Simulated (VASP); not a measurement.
Here is the system:

```xyz
2
Lattice="0.0000 2.9228 2.9228 2.9228 0.0000 2.9228 2.9228 2.9228 0.0000" Properties=species:S:1:pos:R:3 pbc="T T T"
Pb     0.0000     0.0000     0.0000
S      2.9228     2.9228     2.9228
```

The numbers are results of LDA (Ceperley-Alder, Perdew-Zunger), VASP's LDA PAW potentials (set 64) (plane waves; VASP), not measurements. Numerical set-up: 480 eV cut-off, 10×10×10 Γ-centred mesh, Gaussian smearing of 0.050 eV, potentials Pb_d S.

Unless said otherwise, spin-orbit coupling is left out, though it shifts the bands of the heavy elements here.

Each row applies one change to this cell, which was relaxed at other settings and keeps the small stress of the first row; at a fixed cut-off the stress holds a Pulay part, so it need not integrate to ΔE exactly. Stress is in GPa, positive when the cell is compressed; gaps are those on the k-mesh, and 0.00 means metallic.

| change | ΔE (meV/atom) | σxx | σyy | σzz | largest shear component, with its sign (GPa) | gap (eV) |
|---|---|---|---|---|---|---|
| none | 0.0 | 0.07 | 0.07 | 0.07 | 0.00 | 0.04 |
| biaxial strain of +0.5 % in the xy plane | 0.5 | -0.79 | -0.79 | -0.09 | 0.00 | 0.08 |
| biaxial strain of -0.5 % in the xy plane | 0.9 | 0.98 | 0.98 | 0.21 | 0.00 | 0.00 |
| biaxial strain of +1.0 % in the xy plane | 2.2 | -1.60 | -1.60 | -0.24 | 0.00 | 0.11 |
| biaxial strain of -1.0 % in the xy plane | 3.2 | 1.94 | 1.94 | 0.36 | 0.00 | 0.05 |
| biaxial strain of -1.5 % in the xy plane | 7.1 | 2.97 | 2.97 | 0.51 | 0.00 | 0.10 |
| biaxial strain of -2.0 % in the xy plane | 12.6 | 4.08 | 4.08 | 0.67 | 0.00 | 0.15 |

Failed runs are left out, and for metals the shear rows, which the mesh's noise covers.

The compound is PbS in the rock salt structure. Every non-zero gap in the table is direct at L. Its fall to zero near -0.5 % and its rise under further compression are the signature of the two band edges at L crossing and swapping order. The values from -1.0 % to -2.0 % are thus inverted splittings at L, and do not show that a gap stays open between the mesh points.
